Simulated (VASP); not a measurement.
Method: PBEsol GGA, VASP's PBE PAW potentials (set 64) (plane waves; VASP).

VASP ran on this input.

### INCAR
```
SYSTEM = Yb
PREC = Accurate; ENCUT = 480; LREAL = F
LASPH = T
EDIFF = 1E-7; NELM = 100; ALGO = Normal
LMAXMIX = 6
ISMEAR = 0; SIGMA = 0.05
GGA = PS
ISIF = 2
LWAVE = F; LCHARG = F
```

**KPOINTS**
```
K-points
0
Gamma
8 8 8
```

File POSCAR:
```
Yb
1
    0.0000000000     2.6140383183     2.6404427458
    2.6140383183     0.0000000000     2.6404427458
    2.6140383183     2.6140383183     0.0000000000
Yb
1
Direct
  0.0000000000   0.0000000000   0.0000000000
```

POTCAR, in this order: Yb_2 (PBE.64 set). Program: vasp_std.

Q: What will the output report for the number of irreducible k-points (NKPTS), number of bands (NBANDS), largest plane-wave count, number of space-group operations, FFT grid (NGX, NGY, NGZ)?

A: 
```
Quantity                                      Result
--------------------------------------  ------------
number of irreducible k-points (NKPTS)            59
number of bands (NBANDS)                           8
largest plane-wave count                         889
number of space-group operations                  16
FFT grid (NGX, NGY, NGZ)                28 × 28 × 28
```

The compound is Yb in the fcc structure. This cell was strained or had an atom moved on purpose. The 4f electrons are frozen in the core of the lanthanide potential, so the 4f levels are missing from the bands. In divalent Yb this shell is full and carries no moment.
